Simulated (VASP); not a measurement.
PbS (rock salt) is relaxed at rising pressure, each step from the one before. Symmetry mostly holds the structure type, and other phases were not tried. The mesh follows the cell, and a change of mesh leaves a small step in the series.

Given:

```yaml
crystal:
  lattice:
    - [0.00000, 2.94998, 2.94998]
    - [2.94998, 0.00000, 2.94998]
    - [2.94998, 2.94998, 0.00000]
  atoms:
    - { symbol: Pb, position: [0.00000, 0.00000, 0.00000] }
    - { symbol: S, position: [0.50000, 0.50000, 0.50000] }
```

Computed with PBEsol GGA, VASP's PBE PAW potentials (set 64) (plane waves; VASP). Numerical set-up: 500 eV cut-off, 8×8×8 Γ-centred mesh, Gaussian smearing of 0.050 eV, potentials Pb_d S.

```tsv
P (GPa)	V (Å³/atom)	H − H(0) (eV/atom)	space group	k-mesh
0	25.67	0.000	Fm-3m	8×8×8
5	23.88	0.773	Fm-3m	8×8×8
10	___	___	Fm-3m	8×8×8
20	20.74	2.845	Fm-3m	8×8×8
30	___	___	Fm-3m	9×9×9
45	17.96	5.852	Fm-3m	9×9×9
```

Task: Fill in the missing entries.

Result: 
- 10, V (Å³/atom): 22.58
- 10, H − H(0) (eV/atom): 1.497
- 30, V (Å³/atom): 19.43
- 30, H − H(0) (eV/atom): 4.103

Pressures at which the relaxation failed are left out.

The compound is PbS in the rock salt structure.
